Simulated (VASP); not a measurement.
# CaZn3 (Pm-3m) in VASP: further runs

The runs below take CaZn3 through single point, relaxation of cell and atoms, with PBE.

All numbers are computed with VASP 6.6.1; they aren't measurements. Logs are shortened: lines on timing, memory, paths and dates and some standing lists are left out, and cuts for length are marked.

### 1 The cell of the first run

Symmetry: Pm-3m, No. 221, cubic system. Conventional cell: a = 4.333 Å, b = 4.333 Å, c = 4.333 Å, α = 90.00°, β = 90.00°, γ = 90.00°. Within 4.0 Å of Ca (site symmetry m-3m) lie 12 Zn at 3.06 Å. Zn (site symmetry 4/mmm) has 4 Ca at 3.06 Å and 8 Zn at 3.06 Å within 4.0 Å.

### 2 Single point, PBE

INCAR reads:

```
PREC     = Accurate       # precision mode
ENCUT    = 500            # plane-wave cutoff, eV
EDIFF    = 1E-6           # SCF threshold, eV
ISMEAR   = -1             # smearing method
SIGMA    = 0.1            # smearing width, eV
LREAL    = F              # projectors in reciprocal space
LASPH    = T              # aspherical terms in the spheres
NELM     = 120            # most SCF steps
ALGO     = Normal         # electronic algorithm
ISIF     = 2              # what is computed and relaxed
LWAVE    = F              # write WAVECAR
LCHARG   = F              # write CHGCAR
GGA      = PE             # functional
NBANDS   = 31             # bands
GGA_COMPAT= F
```

KPOINTS reads:

```
regular mesh
0
Gamma
  8 8 8
```

POSCAR reads:

```
CaZn3
1.0
    4.3325022107      0.0000000000      0.0000000000
    0.0000000000      4.3325022107      0.0000000000
    0.0000000000      0.0000000000      4.3325022107
Ca Zn
1 3
Direct
    0.0000000000      0.0000000000      0.0000000000
    0.0000000000      0.5000000000      0.5000000000
    0.5000000000      0.0000000000      0.5000000000
    0.5000000000      0.5000000000      0.0000000000
```

Potentials or basis: VASP PAW PBE potentials, release 64 (Ca_sv, Zn).

The run is started by

```bash
> cat potpaw_PBE.64/Ca_sv/POTCAR potpaw_PBE.64/Zn/POTCAR > POTCAR
> mpirun -np 1 vasp_std > vasp.out
```

OUTCAR:

```text
PREC = Accurate
   ENCUT = 500
   EDIFF = 1E-6
   ISMEAR = -1
   LREAL = F
   LASPH = T
   NELM = 120
   ISIF = 2
   GGA = PE

 ion  position               nearest neighbor table
   1  0.000  0.000  0.000-   2 3.06   3 3.06   4 3.06   2 3.06   3 3.06   2 3.06   4 3.06   2 3.06
                             3 3.06   4 3.06   3 3.06   4 3.06
   2  0.000  0.500  0.500-   1 3.06   1 3.06   1 3.06   1 3.06
   3  0.500  0.000  0.500-   1 3.06   1 3.06   1 3.06   1 3.06
   4  0.500  0.500  0.000-   1 3.06   1 3.06   1 3.06   1 3.06

  LATTYP: Found a simple cubic cell.
 ALAT       =     4.3325022107

  Lattice vectors:

 A1 = (   4.3325022107,   0.0000000000,   0.0000000000)
 A2 = (   0.0000000000,   4.3325022107,   0.0000000000)
 A3 = (   0.0000000000,   0.0000000000,   4.3325022107)

Analysis of symmetry for initial positions (statically):
=====================================================================
 Subroutine PRICEL returns:
 Original cell was already a primitive cell.

 Routine SETGRP: Setting up the symmetry group for a
 simple cubic supercell.

 Subroutine GETGRP returns: Found 48 space group operations
 (whereof 48 operations were pure point group operations)
 out of a pool of 48 trial point group operations.

The static configuration has the point symmetry O_h .

Analysis of symmetry for dynamics (positions and initial velocities):
=====================================================================
 Subroutine PRICEL returns:
 Original cell was already a primitive cell.

 Routine SETGRP: Setting up the symmetry group for a
 simple cubic supercell.

 Subroutine GETGRP returns: Found 48 space group operations
 (whereof 48 operations were pure point group operations)
 out of a pool of 48 trial point group operations.

The dynamic configuration has the point symmetry O_h .

 Subroutine INISYM returns: Found 48 space group operations
 (whereof 48 operations are pure point group operations),
 and found     1 'primitive' translations

----------------------------------------------------------------------------------------

                                     Primitive cell

  volume of cell :      81.3236

  direct lattice vectors                    reciprocal lattice vectors
     4.332502211  0.000000000  0.000000000     0.230813500  0.000000000  0.000000000
     0.000000000  4.332502211  0.000000000     0.000000000  0.230813500  0.000000000
     0.000000000  0.000000000  4.332502211     0.000000000  0.000000000  0.230813500

  length of vectors
     4.332502211  4.332502211  4.332502211     0.230813500  0.230813500  0.230813500

  position of ions in fractional coordinates (direct lattice)
     0.000000000  0.000000000  0.000000000
     0.000000000  0.500000000  0.500000000
     0.500000000  0.000000000  0.500000000
     0.500000000  0.500000000  0.000000000

  ion indices of the primitive-cell ions
   primitive index   ion index
                 1           1
                 2           2
                 3           3
                 4           4

----------------------------------------------------------------------------------------

 KPOINTS: regular mesh

Automatic generation of k-mesh.
 Grid dimensions read from file:
 generate k-points for:    8    8    8

 Generating k-lattice:

  Cartesian coordinates                     Fractional coordinates (reciprocal lattice)
     0.028851688  0.000000000  0.000000000     0.125000000  0.000000000  0.000000000
     0.000000000  0.028851688  0.000000000     0.000000000  0.125000000  0.000000000
     0.000000000  0.000000000  0.028851688     0.000000000  0.000000000  0.125000000

  Length of vectors
     0.028851688  0.028851688  0.028851688

  Shift w.r.t. Gamma in fractional coordinates (k-lattice)
     0.000000000  0.000000000  0.000000000

 Subroutine IBZKPT returns following result:
 ===========================================

 Found     35 irreducible k-points:

 Following reciprocal coordinates:
            Coordinates               Weight
  0.000000  0.000000  0.000000      1.000000
  0.125000  0.000000  0.000000      6.000000
  0.250000  0.000000  0.000000      6.000000
  0.375000  0.000000  0.000000      6.000000
  0.500000  0.000000  0.000000      3.000000
  0.125000  0.125000  0.000000     12.000000
[... 16 lines left out ...]
  0.375000  0.375000  0.125000     24.000000
  0.500000  0.375000  0.125000     24.000000
 [... further k-points ...]
   k-points           NKPTS =     35   k-points in BZ     NKDIM =     35   number of bands    NBANDS=     31
   number of dos      NEDOS =    301   number of ions     NIONS =      4
   total plane-waves  NPLWV =  32768
   dimension x,y,z NGX =    32 NGY =   32 NGZ =   32
   dimension x,y,z NGXF=    64 NGYF=   64 NGZF=   64
   ions per type =               1   3
   NGX,Y,Z   is equivalent  to a cutoff of  12.28, 12.28, 12.28 a.u.
   NGXF,Y,Z  is equivalent  to a cutoff of  24.56, 24.56, 24.56 a.u.
 SYSTEM =  unknown system
   PREC   = accura    normal or accurate (medium, high low for compatibility)
   ISTART =      0    job   : 0-new  1-cont  2-samecut
   ICHARG =      2    charge: 1-file 2-atom 10-const
   ISPIN  =      1    spin polarized calculation?
   LNONCOLLINEAR =      F non collinear calculations
   LSORBIT =      F    spin-orbit coupling
   LASPH  =      T    aspherical Exc in radial PAW
   ENCUT  =  500.0 eV  36.75 Ry    6.06 a.u.   7.90  7.90  7.90*2*pi/ulx,y,z
   NELM   =    120;   NELMIN=  2; NELMDL= -5     # of ELM steps
   EDIFF  = 0.1E-05   stopping-criterion for ELM
   LREAL  =      F    real-space projection
   EDIFFG = 0.1E-04   stopping-criterion for IOM
   NSW    =      0    number of steps for IOM
   IBRION =     -1    ionic relax: 0-MD 1-quasi-New 2-CG
   NFREE  =      0    steps in history (QN), initial steepest desc. (CG)
   ISIF   =      2    stress and relaxation
   ISYM   =      2    0-nonsym 1-usesym 2-fastsym
   POTIM  = 0.5000    time-step for ionic-motion
   TEBEG  =    0.0;   TEEND  =   0.0 temperature during run
   PSTRESS=    0.0 pullay stress
   NELECT =      46.0000    total number of electrons
   NUPDOWN=      -1.0000    fix difference up-down
   EMIN   =  10.00;   EMAX   =-10.00  energy-range for DOS
   EFERMI =   0.00;   METHOD = LEGACY
   ISMEAR =    -1;   SIGMA  =   0.10  broadening in eV -4-tet -1-fermi 0-gaus
   EFERMI_NEDOS =   21; number of points for ismear=-14 and -15
   IALGO  =     38    algorithm
   IMIX   =      4    mixing-type and parameters
     AMIX     =   0.40;   BMIX     =  1.00
     AMIX_MAG =   1.60;   BMIX_MAG =  1.00
  volume/ion in A,a.u.               =      20.33       137.20
  Fermi-wavevector in a.u.,A,eV,Ry     =   1.353906  2.558512 24.940331  1.833063
  Thomas-Fermi vector in A             =   2.481123
   LORBIT       =      0    0 simple, 1 ext, 2 COOP (PROOUT), +10 PAW based schemes
   GGA     = PE    functional components
   LHFCALC =     F    Hartree Fock is set to
   AEXX    =    0.0000 exact exchange contribution
   IVDW    =     0    specifies the selected vdW correction
   LEPSILON=     F    determine dielectric tensor
   LRPA    =     F    only Hartree local field effects (RPA)
 non-spin polarized calculation
  energy-cutoff  :      500.00
  volume of cell :       81.32
 maximum number of plane-waves:      2103
 NGX is ok and might be reduce to    32
   NGX = 15   NGY = 15   NGZ = 15

 number of electron      46.0000033 magnetization

 Free energy of the ion-electron system (eV)
  ---------------------------------------------------
  ext. energy  EPLUGINS =         0.00000000
  ---------------------------------------------------
  free energy    TOTEN  =        -5.68693131 eV

  energy without entropy =       -5.61575924  energy(sigma->0) =       -5.65134527

 E-fermi :   2.4541     XC(G=0): -10.1883

 val. band max:        2.3935323152   @ k =   0.3750   0.2500   0.1250
 cond. band min:       2.4554167892   @ k =   0.3750   0.2500   0.0000
 fundamental gap:      0.0618844740
 Fermi energy:         2.4540638116

 k-point     1 :       0.0000    0.0000    0.0000
  band No.  band energies     occupation
      1     -38.2596      2.00000
      2     -19.3202      2.00000
      3     -19.3202      2.00000
      4     -19.3202      2.00000
      5      -5.4027      2.00000
      6      -4.9180      2.00000
[... 23 lines left out ...]
     30       8.0596      0.00000
     31       8.0596      0.00000

 k-point     2 :       0.1250    0.0000    0.0000
  band No.  band energies     occupation
      1     -38.2594      2.00000
      2     -19.3263      2.00000
      3     -19.3199      2.00000
      4     -19.3199      2.00000
      5      -5.2759      2.00000
      6      -4.8987      2.00000
[... 23 lines left out ...]
     30       7.6449      0.00000
     31       8.3202      0.00000

 k-point     3 :       0.2500    0.0000    0.0000
  band No.  band energies     occupation
      1     -38.2588      2.00000
      2     -19.3412      2.00000
      3     -19.3192      2.00000
      4     -19.3192      2.00000
      5      -4.9769      2.00000
      6      -4.8757      2.00000
[... 23 lines left out ...]
     30       7.8556      0.00000
     31       9.2823      0.00000

 k-point     4 :       0.3750    0.0000    0.0000
  band No.  band energies     occupation
      1     -38.2583      2.00000
      2     -19.3560      2.00000
      3     -19.3185      2.00000
      4     -19.3185      2.00000
      5      -4.8486      2.00000
      6      -4.8343      2.00000
[... 23 lines left out ...]
     30       7.6343      0.00000
     31       8.6024      0.00000

 k-point     5 :       0.5000    0.0000    0.0000
  band No.  band energies     occupation
      1     -38.2581      2.00000
      2     -19.3621      2.00000
      3     -19.3183      2.00000
      4     -19.3183      2.00000
      5      -4.8353      2.00000
      6      -4.8188      2.00000
[... 23 lines left out ...]
     30       6.8814      0.00000
     31       8.3991      0.00000
[... 542 lines left out ...]
     30       7.5979      0.00000
     31       8.6182      0.00000

 k-point    22 :       0.5000    0.2500    0.1250
  band No.  band energies     occupation
      1     -38.2572      2.00000
      2     -19.3577      2.00000
      3     -19.3362      2.00000
      4     -19.3223      2.00000
      5      -4.8193      2.00000
      6      -4.7567      2.00000
[... 23 lines left out ...]
     30       7.7194      0.00000
     31       8.3138      0.00000

 k-point    23 :       0.3750    0.3750    0.1250
  band No.  band energies     occupation
      1     -38.2569      2.00000
      2     -19.3506      2.00000
      3     -19.3493      2.00000
      4     -19.3218      2.00000
      5      -4.8211      2.00000
      6      -4.7655      2.00000
[... 23 lines left out ...]
     30       7.8881      0.00000
     31       8.2528      0.00000

 k-point    24 :       0.5000    0.3750    0.1250
  band No.  band energies     occupation
      1     -38.2567      2.00000
      2     -19.3553      2.00000
      3     -19.3490      2.00000
      4     -19.3214      2.00000
      5      -4.7895      2.00000
      6      -4.7737      2.00000
[... 23 lines left out ...]
     30       7.9404      0.00000
     31       8.0816      0.00000

 [... further k-points ...]

------------------------ aborting loop because EDIFF is reached ----------------------------------------

  FORCE on cell =-STRESS in cart. coord.  units (eV):
  Direction    XX          YY          ZZ          XY          YZ          ZX
  --------------------------------------------------------------------------------------
  -------------------------------------------------------------------------------------
  Total        0.0777046      0.0777046      0.0777046     -0.0000000      0.0000000      0.0000000
  in kB        1.5308788      1.5308788      1.5308788     -0.0000000      0.0000000      0.0000000
  external PRESSURE =       1.5308788 kB  Pullay stress =       0.0000000 kB

 VOLUME and BASIS-vectors are now :
 -----------------------------------------------------------------------------
  energy-cutoff  :      500.00
  volume of cell :       81.32
      direct lattice vectors                 reciprocal lattice vectors
     4.332502211  0.000000000  0.000000000     0.230813500  0.000000000  0.000000000
     0.000000000  4.332502211  0.000000000     0.000000000  0.230813500  0.000000000
     0.000000000  0.000000000  4.332502211     0.000000000  0.000000000  0.230813500

 POSITION                                       TOTAL-FORCE (eV/Angst)
 -----------------------------------------------------------------------------------
      0.00000      0.00000      0.00000         0.000000      0.000000      0.000000
      0.00000      2.16625      2.16625         0.000000      0.000000      0.000000
      2.16625      0.00000      2.16625         0.000000      0.000000      0.000000
      2.16625      2.16625      0.00000         0.000000      0.000000      0.000000
 -----------------------------------------------------------------------------------
    total drift:                                0.000000     -0.000000     -0.000000

  FREE ENERGIE OF THE ION-ELECTRON SYSTEM (eV)
  ---------------------------------------------------
  free  energy   TOTEN  =        -5.6869313131 eV

  energy  without entropy=       -5.6157592358  energy(sigma->0) =       -5.65134527
```

Run time: 85 s. Hardware: 1 thread of Intel Xeon 8259CL, shared host; peak memory 0.22 GiB.

Results:

```yaml
Free_energy: -5.6869 eV
Pressure: 0.2 GPa
Band_gap_on_the_k_mesh: zero (bands 23 and 24 overlap by 1.70 eV)
```

[end of part 1 of 2]

The gap in the log of VASP goes by the Fermi energy; the results here count the filled bands.